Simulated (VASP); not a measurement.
AgI (wurtzite): the lattice constant c from VASP (plane waves, PAW) at several levels of theory. Static lattice. In the AM05 and PBE-D3(BJ) runs the ratio c/a stayed at its starting value and only the volume was fitted, while the other levels also changed c/a, so the small differences between AM05, PBE-D3(BJ) and PBE-D4 mean little.

| level | lattice constant c (Å) |
|---|---|
| RPBE | 7.847 |
| AM05 | 7.510 |
| PBE-D3(BJ) | 7.514 |
| PBE-D4 | 7.504 |
| optB88-vdW | 7.604 |
| rev-vdW-DF2 | 7.557 |

The cell of the RPBE run:

```xyz
4
Lattice="2.4006 -4.1580 0.0000 2.4006 4.1580 0.0000 0.0000 0.0000 7.8474" Properties=species:S:1:pos:R:3 pbc="T T T"
Ag     2.4006    -1.3860     3.9249
Ag     2.4006     1.3860     0.0011
I      2.4006    -1.3860     6.8654
I      2.4006     1.3860     2.9416
```

Only levels that ran to the end are used. Left out are those held back, those with too coarse a band path, GW runs whose mesh misses a band edge, hybrids' fits of cells that aren't cubic and levels without matching references; a question may draw on a part of the rest.

The compound is AgI in the wurtzite structure.
